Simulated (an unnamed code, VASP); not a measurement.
# Cross-check of Hf31Mo12S24O62 (amorphous HfO2 against MoS2, 12.1 A) between VASP and the unnamed code, part 2 of 2

Aim: how closely do two programs agree when they are given the same cell, functional and k mesh? Of the first pair: The structure shown is the start of the unnamed-code relaxation below; VASP solves that cell, so the two are compared at the walk's first step.

VASP 6.6.1 and the unnamed code.

So far. Step 4 (Side by side): The forces differ by 50 meV/Å r.m.s., which is 42.7 % of the r.m.s. force of 0.117 eV/Å (both taken over all components). Step 5 (unnamed code: relaxation, PBE with D3(BJ)): This is the run of step 2 again, met here at its other cell.

## (6) VASP: single point, PBE with D3(BJ), cell relaxed in part, pair 2

Level of this step: PBE with D3(BJ), no spin polarisation; plane waves and PAW (Mo_sv, S, Hf_pv, O) (VASP).

The same cell, functional, mesh and smearing now go to VASP, with its own data sets.

Contents of INCAR:

```
SYSTEM = Hf31Mo12S24O62
PREC = Accurate
ENCUT = 600
EDIFF = 1E-06
NELM = 120
ISMEAR = -1
SIGMA = 0.025
LREAL = Auto
ALGO = Normal
GGA = PE
IVDW = 12
NBANDS = 592
LASPH = .TRUE.
LORBIT = 11
LWAVE = .FALSE.
LCHARG = .FALSE.
ISIF = 2
GGA_COMPAT = .FALSE.
EFERMI = MIDGAP
NCORE = 4
```

Contents of POSCAR:

```
Hf31Mo12S24O62
1.0
    9.5400000000      0.0000000000      0.0000000000
    0.0000000000     11.0158400000      0.0000000000
    0.0000000000      0.0000000000     18.5055840000
Mo S Hf O
12 24 31 62
Direct
    0.9795800000      0.9785900000      0.1235600000
    0.1469700000      0.2295300000      0.1238700000
    0.9800800000      0.4788600000      0.1251500000
    0.1443500000      0.7274100000      0.1234700000
    0.3110900000      0.9791600000      0.1207900000
    0.4801900000      0.2282500000      0.1241000000
    0.3141900000      0.4782400000      0.1232000000
    0.4787200000      0.7274100000      0.1217200000
    0.6428800000      0.9773600000      0.1221000000
    0.8125500000      0.2307500000      0.1269600000
    0.6476400000      0.4780800000      0.1256900000
    0.8124000000      0.7289500000      0.1239700000
    0.1482000000      0.0611400000      0.2063400000
    0.1431400000      0.0646300000      0.0386100000
    0.9836500000      0.3128300000      0.2100000000
    0.9778500000      0.3120600000      0.0411100000
    0.1484300000      0.5618400000      0.2080700000
    0.1448600000      0.5586800000      0.0394400000
    0.9795900000      0.8121300000      0.2080600000
    0.9791200000      0.8109800000      0.0396200000
    0.4757700000      0.0589900000      0.2059500000
    0.4790800000      0.0630500000      0.0373100000
    0.3141700000      0.3119300000      0.2079500000
    0.3145300000      0.3111800000      0.0397000000
    0.4786800000      0.5627400000      0.2080300000
    0.4848300000      0.5580100000      0.0394800000
    0.3124200000      0.8120400000      0.2056900000
    0.3077700000      0.8097300000      0.0381200000
    0.8086100000      0.0592100000      0.2064600000
    0.8122200000      0.0655100000      0.0413900000
[... 93 atom lines left out ...]
    0.0500900000      0.2998500000      0.4818500000
    0.6712700000      0.3949900000      0.8806400000
    0.2427300000      0.8842900000      0.6439700000
    0.2677100000      0.2588100000      0.3777900000
    0.2196900000      0.8137600000      0.4775500000
    0.5745900000      0.8890500000      0.7551800000
```

Contents of KPOINTS:

```
Automatic mesh
0
Gamma
1 1 1
0 0 0
```

Potentials, in the order of the species: Mo_sv, S, Hf_pv and O (PBE family, release 64).

Run with:

```
$ mpirun -np 16 vasp_gam
```

Output:

```text
[... set-up lines as in an earlier step ...]
 entering main loop
       N       E                     dE             d eps       ncg     rms          rms(c)
DAV:   1     0.113552988779E+05    0.11355E+05   -0.68137E+05  1208   0.193E+03
DAV:   2    -0.293246921755E+03   -0.11649E+05   -0.11223E+05  1400   0.504E+02
DAV:   3    -0.134912597923E+04   -0.10559E+04   -0.10462E+04  1432   0.133E+02
DAV:   4    -0.137943002776E+04   -0.30304E+02   -0.30130E+02  1384   0.228E+01
[...]
DAV:  21    -0.118137615620E+04   -0.65045E-05   -0.85913E-06  1112   0.514E-03    0.953E-03
DAV:  22    -0.118137615804E+04   -0.18429E-05   -0.33000E-06  1072   0.415E-03    0.543E-03
DAV:  23    -0.118137615814E+04   -0.95664E-07   -0.92443E-07   824   0.240E-03
   1 F= -.12138024E+04 E0= -.12138024E+04  d E =-.362682E-12
```

Hardware: 16 MPI ranks of Intel Xeon Platinum 8259CL at 2.50GHz (Skylake/Cascade Lake), shared host.

OUTCAR, selected parts (step 6):

```text
  FREE ENERGIE OF THE ION-ELECTRON SYSTEM (eV)
  ---------------------------------------------------
  free  energy   TOTEN  =     -1213.8024072791 eV

  energy  without entropy=    -1213.8024072791  energy(sigma->0) =    -1213.80240728
```

The run ends at a pressure of -3.59 GPa, with forces up to 0.18 eV/Å.

## (7) Differences

What differs besides the data sets and the points named for the pairs above, as far as they apply: the data sets hold 1490 valence electrons in the unnamed code (on its default PAW (the set named soft_2) files) and 994 in VASP; the cutoff is 420 eV in the unnamed code and 600 eV in VASP (PREC = Accurate, projectors in real space). Total energies have different zeros and are not compared.

Compared:

| quantity | unnamed code | VASP | difference |
| --- | --- | --- | --- |
| pressure (GPa) | -1.93 | -3.59 | +1.65 |
| gap on the k mesh (eV) | 1.492 | 1.505 | -0.014 |

Forces on 7 of the 129 atoms, those with the largest forces and the largest differences (eV/Å; atoms numbered as in POSCAR):

| atom | unnamed code x, y, z | VASP x, y, z |
| --- | --- | --- |
| Hf37 | -0.004, 0.008, -0.003 | -0.049, -0.013, 0.158 |
| Hf54 | -0.033, -0.044, -0.003 | -0.098, 0.072, -0.110 |
| Hf55 | -0.022, 0.007, -0.009 | 0.134, -0.106, -0.060 |
| O78 | 0.002, -0.020, 0.017 | -0.021, 0.019, -0.161 |
| O80 | 0.008, 0.003, 0.006 | 0.046, 0.092, -0.130 |
| O83 | 0.001, 0.004, 0.005 | -0.061, 0.098, 0.136 |
| O103 | 0.001, 0.006, -0.012 | -0.012, 0.165, -0.058 |

The forces differ by 50 meV/Å r.m.s., where the r.m.s. force is 0.010 eV/Å in the unnamed code and 0.050 eV/Å in VASP: the atoms lie near their places of rest in the unnamed code, so a percentage would say little (all taken over all components). A gap on the mesh is an upper bound, since the band edges may lie between its points; neither run holds spin-orbit coupling, which can move the band edges of a compound of Hf.

## (8) Summary of results

```
r.m.s. force difference (single point, PBE with D3(BJ), start cell, pair 1)           : 50 meV/Å
r.m.s. force difference (single point, PBE with D3(BJ), cell relaxed in part, pair 2) : 50 meV/Å
difference in pressure (single point, PBE with D3(BJ), cell relaxed in part, pair 2)  : 1.7 GPa
```

The r.m.s. force difference is 50 meV/Å (single point, PBE with D3(BJ), cell relaxed in part, pair 2), beyond the 12 meV/Å picked in this series as the mark of a large difference. The data sets hold unlike numbers of valence electrons (1490 in the unnamed code and 994 in VASP), so part of the differences may come from the potentials. What causes the difference of the single point, PBE with D3(BJ), start cell, pair 1 pair stays open here. By the marks of this series, far apart in the single point, PBE with D3(BJ), cell relaxed in part, pair 2 pair: the r.m.s. force difference, 50 meV/Å and the difference in pressure, 1.7 GPa. What causes the difference of the single point, PBE with D3(BJ), cell relaxed in part, pair 2 pair stays open here. Such differences can come from data sets, numerical settings and the points named under the comparisons, not from the functional's error against experiment.

[Lines on the potential files, build, host, timing and source positions are cut from VASP's logs without a mark.]

[Logs are printed without paths, hosts, clocks, repeated set-up lines and the standing remarks that a program may print on its own settings, such as how far it seeks lower states.]

[Hosts, paths, dates, database ids (printed as entryN), source tags and the programs' standing remarks are cut or masked in the printed files.]

[VASP runs that did not converge can be left out without a line of their own.]
